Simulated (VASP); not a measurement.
Consider the following.

```
CELL_PARAMETERS angstrom
      4.97230     0.00000     0.00000
      0.00000     4.97230     0.00000
      0.00000     0.00000    19.25780
ATOMIC_POSITIONS crystal
  Ni 0.25000 0.25000 0.36307
  Ni 0.75000 0.25000 0.36307
  Ni 0.25000 0.75000 0.36307
  Ni 0.75000 0.75000 0.36307
  Ni 0.00000 0.00000 0.45436
  Ni 0.50000 0.00000 0.45436
  Ni 0.00000 0.50000 0.45436
  Ni 0.50000 0.50000 0.45436
  Ni 0.25000 0.25000 0.54564
  Ni 0.75000 0.25000 0.54564
  Ni 0.25000 0.75000 0.54564
  Ni 0.75000 0.75000 0.54564
  Ni 0.00000 0.00000 0.63693
  Ni 0.50000 0.00000 0.63693
  Ni 0.00000 0.50000 0.63693
  Ni 0.50000 0.50000 0.63693
```
Starting moments (μB, in the order of the record's atoms Ni Ni Ni Ni Ni Ni Ni Ni Ni Ni Ni Ni Ni Ni Ni Ni): 0.8 0.8 0.8 0.8 0.8 0.8 0.8 0.8 0.8 0.8 0.8 0.8 0.8 0.8 0.8 0.8.

These are PBE GGA, VASP's PBE PAW potentials (set 64) (plane waves; VASP 6.6.1) values and carry that method's errors. Numerical set-up: PREC = Normal, EDIFF = 1E-5, 400 eV cut-off, 5×5×1 Γ-centred mesh, first-order Methfessel-Paxton smearing of 0.10 eV, potentials Ni.

Q: The ions are relaxed. Predict the relaxed structure.

A: 
```
CELL_PARAMETERS angstrom
      4.97230     0.00000     0.00000
      0.00000     4.97230     0.00000
      0.00000     0.00000    19.25780
ATOMIC_POSITIONS crystal
  Ni 0.25000 0.25000 0.36493
  Ni 0.75000 0.25000 0.36493
  Ni 0.25000 0.75000 0.36493
  Ni 0.75000 0.75000 0.36493
  Ni 0.00000 0.00000 0.45333
  Ni 0.50000 0.00000 0.45333
  Ni 0.00000 0.50000 0.45333
  Ni 0.50000 0.50000 0.45333
  Ni 0.25000 0.25000 0.54667
  Ni 0.75000 0.25000 0.54667
  Ni 0.25000 0.75000 0.54667
  Ni 0.75000 0.75000 0.54667
  Ni 0.00000 0.00000 0.63507
  Ni 0.50000 0.00000 0.63507
  Ni 0.00000 0.50000 0.63507
  Ni 0.50000 0.50000 0.63507
``` The cell ends with 11.80 μB, on the sites 0.77 0.77 0.77 0.77 0.73 0.73 0.73 0.73 0.73 0.73 0.73 0.73 0.77 0.77 0.77 0.77 μB.

Q: How much energy does the relaxation gain?

A: The energy (σ→0) changes by -4.2 meV/atom, in 6 ionic steps.

The cell is a thin slab with vacuum, built from Ni (fcc): (100) face.
